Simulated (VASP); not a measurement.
Here is a VASP 6.6.1 calculation.

INCAR

```
  PREC = Accurate
  ENCUT = 520
  EDIFF = 1E-7
  ISMEAR = -1
  SIGMA = 0.1
  LREAL = F
  LASPH = T
  NELM = 80
  ALGO = Fast
  ISIF = 2
  LWAVE = F
  LCHARG = T
  GGA = CA
  LELF = T
  LVHAR = T
  NBANDS = 53
```

File KPOINTS:

```
regular mesh
0
Gamma
  4 5 1
```

The input POSCAR:

```
GaSiBiB3
1.0
   -3.8454240000      0.0335020000      0.0188400000
   -0.0264260000      2.9436290000      0.0203900000
    0.0793340000     -0.1088530000    -16.5402340000
B Bi Ga Si
6 2 2 2
Direct
    0.0658611823      0.0912956755      0.8841196771
    0.5706927749      0.8583968891      0.9140430277
    0.3888165141      0.7119844126      0.7756983768
    0.9013019124      0.6128271332      0.8887686881
    0.6308326959      0.2793606716      0.7630596431
    0.0239621671      0.5898442329      0.7460094803
    0.7792623151      0.6544606099      0.5556858962
    0.3051178705      0.1555254220      0.2464075529
    0.3636128571      0.1087994258      0.4410434512
    0.7919262426      0.6919310038      0.3569610541
    0.8359570618      0.5493622979      0.1078704768
    0.3014241673      0.0399754077      0.0889923280
```

Potentials or basis: VASP PAW LDA potentials, release 64 (B, Bi_d, Ga_d, Si).

Command:

```sh
$ cat potpaw_LDA.64/B/POTCAR potpaw_LDA.64/Bi_d/POTCAR potpaw_LDA.64/Ga_d/POTCAR potpaw_LDA.64/Si/POTCAR > POTCAR
$ mpirun -np 1 vasp_std > vasp.out
```

(1) What does it give for the band gap on the k mesh?

(2) What does it give for the pressure?

## Answers

(1) none (metal or under the smearing width).

(2) 3.6 GPa.

Caveat: the k mesh is coarse (spacing up to 0.43 Å⁻¹), so the values aren't converged; spin-orbit coupling is left out, which moves the levels of the heavy elements.

Time and hardware: the LDA single point behind this (12 atoms in its input) needed 3.7 min of wall time on one MPI rank of Intel Xeon Platinum 8488C (Sapphire Rapids). The host was shared with other jobs, which can slow a run.
